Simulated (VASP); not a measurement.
Given:

```xyz
2
Lattice="1.8149 -3.1436 0.0000 1.8149 3.1436 0.0000 0.0000 0.0000 5.5908" Properties=species:S:1:pos:R:3 pbc="T T T"
Dy     1.8149     1.0479     1.3977
Dy     1.8149    -1.0479     4.1931
```

All values below come from PBE GGA, VASP's PBE PAW potentials (set 64) (plane waves; VASP). Settings: 480 eV cut-off, 10×10×6 Γ-centred mesh, first-order Methfessel-Paxton smearing of 0.10 eV, potentials Dy_3.

The 4f electrons are frozen in the core of the lanthanide potential, so 4f levels and their magnetism are missing. Energy and stress use the plane-wave basis of the starting cell.

**Question.** The ions, cell shape and volume at an external pressure of 30.0 GPa are relaxed. What does this cell relax into?

**Answer.** 
```xyz
2
Lattice="1.5533 -2.6903 0.0000 1.5533 2.6903 0.0000 0.0000 0.0000 5.1021" Properties=species:S:1:pos:R:3 pbc="T T T"
Dy     1.5533     0.8968     1.2755
Dy     1.5533    -0.8968     3.8266
```
Space group P6_3/mmc (194), at a tolerance of 0.03 Å.

**Question.** How do energy and volume change from the first to the last step?

**Answer.** The energy (σ→0) changes by +755.4 meV/atom and the volume by -33.2 %, in 11 ionic steps.

```json
[
 {"step": "1", "E(σ→0) (eV)": "-9.0756", "max force (eV/Å)": "0.000", "pressure (GPa)": "0.09", "volume (Å³)": "63.80"},
 {"step": "2", "E(σ→0) (eV)": "3.8118", "max force (eV/Å)": "0.000", "pressure (GPa)": "235.05", "volume (Å³)": "23.10"},
 {"step": "3", "E(σ→0) (eV)": "-7.9516", "max force (eV/Å)": "0.000", "pressure (GPa)": "24.25", "volume (Å³)": "45.12"},
 {"step": "4", "E(σ→0) (eV)": "-7.7262", "max force (eV/Å)": "0.000", "pressure (GPa)": "27.65", "volume (Å³)": "43.73"},
 {"step": "5", "E(σ→0) (eV)": "-7.5690", "max force (eV/Å)": "0.000", "pressure (GPa)": "29.94", "volume (Å³)": "42.85"},
 {"step": "6", "E(σ→0) (eV)": "-7.5000", "max force (eV/Å)": "0.000", "pressure (GPa)": "30.98", "volume (Å³)": "42.49"},
 {"step": "7", "E(σ→0) (eV)": "-7.4999", "max force (eV/Å)": "0.000", "pressure (GPa)": "31.07", "volume (Å³)": "42.35"},
 {"step": "8", "E(σ→0) (eV)": "-7.4819", "max force (eV/Å)": "0.000", "pressure (GPa)": "31.32", "volume (Å³)": "42.21"},
 {"step": "9", "E(σ→0) (eV)": "-7.4772", "max force (eV/Å)": "0.000", "pressure (GPa)": "31.36", "volume (Å³)": "42.18"},
 {"step": "10", "E(σ→0) (eV)": "-7.6970", "max force (eV/Å)": "0.000", "pressure (GPa)": "27.94", "volume (Å³)": "43.37"},
 {"step": "11", "E(σ→0) (eV)": "-7.5648", "max force (eV/Å)": "0.000", "pressure (GPa)": "29.99", "volume (Å³)": "42.64"}
]
```

The element is Dy in the hcp structure. This run relaxes it under an external pressure of 30 GPa, where real Dy has already left hcp for other close-packed stackings, so the result is a compressed hcp cell and not the stable phase. Symmetry was kept, so distortions that lower it aren't found.
